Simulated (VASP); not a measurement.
Output of a VASP run:

OSZICAR:
```
       N       E                     dE             d eps       ncg     rms          rms(c)
DAV:   1     0.141838422288E+03    0.14184E+03   -0.10188E+04  1288   0.141E+03
DAV:   2     0.123869685127E+01   -0.14060E+03   -0.13781E+03  1360   0.355E+02
DAV:   3    -0.106142830797E+02   -0.11853E+02   -0.11772E+02  1656   0.100E+02
DAV:   4    -0.108203490084E+02   -0.20607E+00   -0.20592E+00  1468   0.143E+01
DAV:   5    -0.108247038136E+02   -0.43548E-02   -0.43545E-02  1722   0.214E+00    0.370E+00
DAV:   6    -0.100134505283E+02    0.81125E+00   -0.18036E+00  1496   0.666E+00    0.297E+00
DAV:   7    -0.996041307658E+01    0.53037E-01   -0.23802E-01  1452   0.245E+00    0.194E+00
DAV:   8    -0.996937125545E+01   -0.89582E-02   -0.17901E-02  1354   0.127E+00    0.576E-01
DAV:   9    -0.996934333737E+01    0.27918E-04   -0.38293E-04  1720   0.179E-01    0.464E-01
DAV:  10    -0.997112026406E+01   -0.17769E-02   -0.43911E-03  1288   0.422E-01    0.157E-01
DAV:  11    -0.997115131803E+01   -0.31054E-04   -0.13733E-04  1516   0.101E-01    0.683E-02
DAV:  12    -0.997117922118E+01   -0.27903E-04   -0.84619E-05  1300   0.732E-02    0.348E-02
DAV:  13    -0.997118061232E+01   -0.13911E-05   -0.63482E-06  1516   0.174E-02    0.131E-02
DAV:  14    -0.997118028896E+01    0.32336E-06   -0.18675E-06  1484   0.115E-02    0.197E-03
DAV:  15    -0.997118034762E+01   -0.58662E-07   -0.33721E-07  1462   0.353E-03
   1 F= -.99711803E+01 E0= -.99711803E+01  d E =-.105908E-18
```

### OUTCAR
```
------------------------ aborting loop because EDIFF is reached ----------------------------------------
  FORCE on cell =-STRESS in cart. coord.  units (eV):
  Direction    XX          YY          ZZ          XY          YZ          ZX
  --------------------------------------------------------------------------------------
  Total        0.1107377      0.1107377      0.1106915     -0.2703705      0.0000000      0.0000000
  in kB        2.5273308      2.5273308      2.5262777     -6.1705804      0.0000000      0.0000000
  external PRESSURE =       2.5269797 kB  Pullay stress =       0.0000000 kB
  volume of cell :       70.20
      direct lattice vectors                 reciprocal lattice vectors
     0.049116616  3.274441063  3.274441063    -0.155023164  0.155023164  0.152697816
     3.274441063  0.049116616  3.274441063     0.155023164 -0.155023164  0.152697816
     3.323557679  3.323557679  0.000000000     0.150441198  0.150441198 -0.152697816
 POSITION                                       TOTAL-FORCE (eV/Angst)
 -----------------------------------------------------------------------------------
      1.66178      1.66178      1.63722        -0.000000     -0.000000     -0.040412
      4.98534      4.98534      4.91166         0.000000      0.000000      0.040412
      0.00000      0.00000      0.00000         0.000000      0.000000      0.000000
 -----------------------------------------------------------------------------------
    total drift:                                0.000000      0.000000      0.000000
  FREE ENERGIE OF THE ION-ELECTRON SYSTEM (eV)
  ---------------------------------------------------
  free  energy   TOTEN  =        -9.9711803476 eV

  energy  without entropy=       -9.9711803476  energy(sigma->0) =       -9.97118035
```
(Selected blocks of OUTCAR.)

File POSCAR:
```
Na2S
1
    0.0491166160     3.2744410634     3.2744410634
    3.2744410634     0.0491166160     3.2744410634
    3.3235576793     3.3235576793     0.0000000000
Na S
2 1
Direct
  0.2500000000   0.2500000000   0.2500000000
  0.7500000000   0.7500000000   0.7500000000
  0.0000000000   0.0000000000   1.0000000000
```

Reconstruct the remaining input files.

One answer among several that fit: the input of the run itself, PBE GGA, plane waves, VASP's PBE PAW potentials (set 64).

KPOINTS:
```
Regular mesh
0
G
6 6 6
```

### INCAR
```
ALGO = Normal
EDIFF = 1E-7
ENCUT = 480
GGA = PE
ISIF = 2
ISMEAR = 0
LASPH = .TRUE.
LCHARG = .FALSE.
LREAL = .FALSE.
LWAVE = .FALSE.
NELM = 100
PREC = Accurate
SIGMA = 0.05
SYSTEM = Na2S
```

POTCAR, in this order: Na_pv S (PBE.64 set). Program: vasp_std.

The compound is Na2S in the antifluorite structure. This cell was strained or had an atom moved on purpose.
